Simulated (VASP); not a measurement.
# La2SiO (P4/mmm) in VASP: a series of runs, part 2 of 2

VASP 6.6.1. The steps go on from the part before.

## 3. Single point, PBE (species swapped into the Tb2InAg type (P4/mmm, No. 123))

Contents of INCAR:

```
SYSTEM = La2SiO
PREC     = Accurate       ! precision mode
ENCUT    = 520            ! plane-wave cutoff, eV
EDIFF    = 1E-7           ! SCF threshold, eV
ISMEAR   = 0              ! smearing method
SIGMA    = 0.1            ! smearing width, eV
LREAL    = .False.        ! projectors in reciprocal space
LASPH    = .True.         ! aspherical terms in the spheres
NELM     = 60             ! most SCF steps
ALGO     = Normal         ! electronic algorithm
ISIF     = 2              ! what is computed and relaxed
LWAVE    = .False.        ! write WAVECAR
LCHARG   = .False.        ! write CHGCAR
GGA      = PE             ! functional
NBANDS   = 24             ! bands
```

Contents of KPOINTS:

```
Automatic mesh
0
Gamma
  6 6 4
  0 0 0
```

Contents of POSCAR:

```
La2SiO
1.0
    3.4859344000      0.0000000000      0.0000000000
    0.0000000000      3.4859344000      0.0000000000
    0.0000000000      0.0000000000      7.3176797800
La Si O
2 1 1
Direct
    0.5000000000      0.5000000000      0.2358631600
    0.5000000000      0.5000000000      0.7641368400
    0.0000000000      0.0000000000      0.0000000000
    0.0000000000      0.0000000000      0.5000000000
```

Potentials or basis: VASP PAW PBE potentials, release 64 (La, Si, O).

Command:

```sh
> cat potpaw_PBE.64/La/POTCAR potpaw_PBE.64/Si/POTCAR potpaw_PBE.64/O/POTCAR > POTCAR
> mpirun -np 1 vasp_std > vasp.out
```

OUTCAR:

```text
SYSTEM = La2SiO
   PREC = Accurate
   ENCUT = 520
   EDIFF = 1E-7
   ISMEAR = 0
   LREAL = .False.
   LASPH = .True.
   NELM = 60
   ISIF = 2
   GGA = PE

 ion  position               nearest neighbor table
   1  0.500  0.500  0.236-   3 3.01   3 3.01   3 3.01   3 3.01   2 3.45
   2  0.500  0.500  0.764-   3 3.01   3 3.01   3 3.01   3 3.01   1 3.45
   3  0.000  0.000  0.000-   1 3.01   2 3.01   1 3.01   2 3.01   1 3.01   2 3.01   1 3.01   2 3.01

   4  0.000  0.000  0.500-

  LATTYP: Found a simple tetragonal cell.
 ALAT       =     3.4859344000
 C/A-ratio  =     2.0992018037

  Lattice vectors:

 A1 = (   3.4859344000,   0.0000000000,   0.0000000000)
 A2 = (   0.0000000000,   3.4859344000,   0.0000000000)
 A3 = (   0.0000000000,   0.0000000000,   7.3176797800)

Analysis of symmetry for initial positions (statically):
=====================================================================
 Subroutine PRICEL returns:
 Original cell was already a primitive cell.

 Routine SETGRP: Setting up the symmetry group for a
 simple tetragonal supercell.

 Subroutine GETGRP returns: Found 16 space group operations
 (whereof 16 operations were pure point group operations)
 out of a pool of 16 trial point group operations.

The static configuration has the point symmetry D_4h.

Analysis of symmetry for dynamics (positions and initial velocities):
=====================================================================
 Subroutine PRICEL returns:
 Original cell was already a primitive cell.

 Routine SETGRP: Setting up the symmetry group for a
 simple tetragonal supercell.

 Subroutine GETGRP returns: Found 16 space group operations
 (whereof 16 operations were pure point group operations)
 out of a pool of 16 trial point group operations.

The dynamic configuration has the point symmetry D_4h.

 Subroutine INISYM returns: Found 16 space group operations
 (whereof 16 operations are pure point group operations),
[... 119 lines left out ...]
     AMIX     =   0.40;   BMIX     =  1.00
     AMIX_MAG =   1.60;   BMIX_MAG =  1.00
  volume/ion in A,a.u.               =      22.23       150.02
  Fermi-wavevector in a.u.,A,eV,Ry     =   1.164450  2.200492 18.448739  1.355944
  Thomas-Fermi vector in A             =   2.300988
   LORBIT       =      0    0 simple, 1 ext, 2 COOP (PROOUT), +10 PAW based schemes
   GGA     = PE    functional components
   LHFCALC =     F    Hartree Fock is set to
   AEXX    =    0.0000 exact exchange contribution
   IVDW    =     0    specifies the selected vdW correction
   LEPSILON=     F    determine dielectric tensor
   LRPA    =     F    only Hartree local field effects (RPA)
 non-spin polarized calculation
 Gauss-broadening in eV      SIGMA  =   0.10
  energy-cutoff  :      520.00
  volume of cell :       88.92
 maximum number of plane-waves:      2420
 NGX is ok and might be reduce to    28
   NGX = 13   NGY = 13   NGZ = 27

 number of electron      31.9999992 magnetization

 Free energy of the ion-electron system (eV)
  ---------------------------------------------------
  ext. energy  EPLUGINS =         0.00000000
  ---------------------------------------------------
  free energy    TOTEN  =       -24.43749241 eV

  energy without entropy =      -24.42421051  energy(sigma->0) =      -24.43085146

 E-fermi :   8.4077     XC(G=0): -10.2217

 val. band max:        8.4058833433   @ k =   0.0000   0.0000   0.5000
 cond. band min:       8.4156674685   @ k =   0.5000   0.0000   0.5000
 fundamental gap:      0.0097841252
 Fermi energy:         8.4077490793

 k-point     1 :       0.0000    0.0000    0.0000
  band No.  band energies     occupation
      1     -24.5786      2.00000
      2     -24.4642      2.00000
      3      -9.2766      2.00000
      4      -7.8199      2.00000
      5      -7.6864      2.00000
      6      -7.6864      2.00000
[... 637 lines left out ...]
     23      10.2454      0.00000
     24      10.2529      0.00000

 [... further k-points ...]

------------------------ aborting loop because EDIFF is reached ----------------------------------------

  FORCE on cell =-STRESS in cart. coord.  units (eV):
  Direction    XX          YY          ZZ          XY          YZ          ZX
  --------------------------------------------------------------------------------------
  -------------------------------------------------------------------------------------
  Total       -1.1674797     -1.1674797      0.3744955      0.0000000      0.0000000      0.0000000
  in kB      -21.0352704    -21.0352704      6.7475387      0.0000000      0.0000000      0.0000000
  external PRESSURE =     -11.7743340 kB  Pullay stress =       0.0000000 kB

 VOLUME and BASIS-vectors are now :
 -----------------------------------------------------------------------------
  energy-cutoff  :      520.00
  volume of cell :       88.92
      direct lattice vectors                 reciprocal lattice vectors
     3.485934400  0.000000000  0.000000000     0.286867131  0.000000000  0.000000000
     0.000000000  3.485934400  0.000000000     0.000000000  0.286867131  0.000000000
     0.000000000  0.000000000  7.317679780     0.000000000  0.000000000  0.136655337

 POSITION                                       TOTAL-FORCE (eV/Angst)
 -----------------------------------------------------------------------------------
      1.74297      1.74297      1.72597        -0.000000     -0.000000      3.156831
      1.74297      1.74297      5.59171         0.000000      0.000000     -3.156831
      0.00000      0.00000      0.00000         0.000000     -0.000000      0.000000
      0.00000      0.00000      3.65884         0.000000     -0.000000      0.000000
 -----------------------------------------------------------------------------------
    total drift:                               -0.000000      0.000000      0.000000

  FREE ENERGIE OF THE ION-ELECTRON SYSTEM (eV)
  ---------------------------------------------------
  free  energy   TOTEN  =       -24.4374924079 eV

  energy  without entropy=      -24.4242105057  energy(sigma->0) =      -24.43085146
```

It took 70 s on 1 thread of Intel Xeon Platinum 8375C at 2.90GHz (Ice Lake), shared host; peak memory 0.24 GiB.

What came out:

```
Free energy            : -24.4375 eV
Pressure               : -1.2 GPa
Largest force          : 3.157 eV/Å
Band gap on the k mesh : none (metal or under the smearing width)
```

Forces on the atoms (eV/Å):
```
La   0.000  0.000  3.157
La   0.000  0.000 -3.157
Si   0.000  0.000  0.000
O    0.000  0.000  0.000
```

Caveat: forces of over 1 eV/Å show positions far from the minimum, so gaps and moduli don't describe the material at rest.
